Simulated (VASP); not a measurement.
PbSe (relaxed from the layer:h-BN structure): computed properties

Computed with r2SCAN meta-GGA, VASP's PBE PAW potentials (set 64) (plane waves; VASP).

For this hypothetical flat single layer of PbSe, the space group is P-6m2 (187), as in the starting structure. The cell is a = 4.9632 Å, b = 4.9632 Å, c = 14.5000 Å, α = 90.00°, β = 90.00°, γ = 120.00° and the band gap (over mesh and band path) is 0.65 eV. The smallest direct gap (over mesh and band path) is 0.65 eV and the band-edge character is direct, K to K.

```yaml
crystal:
  lattice:
    - [4.96319, 0.00000, 0.00000]
    - [-2.48159, 4.29824, 0.00000]
    - [0.00000, 0.00000, 14.49999]
  atoms:
    - { symbol: Pb, position: [0.66667, 0.33333, 0.50000] }
    - { symbol: Se, position: [0.33333, 0.66667, 0.50000] }
```

The cell holds vacuum, so volume and density refer to the whole cell. The cell holds a wide vacuum, so values per volume refer to the whole cell. Unless said otherwise, spin-orbit coupling is left out, though it shifts the bands of the heavy elements here.

The cell is a sheet with vacuum, built from a generated structure, and not PbSe's rock-salt crystal. The sheet started flat, and by symmetry no force can buckle it, so its flat shape doesn't show that it is stable.
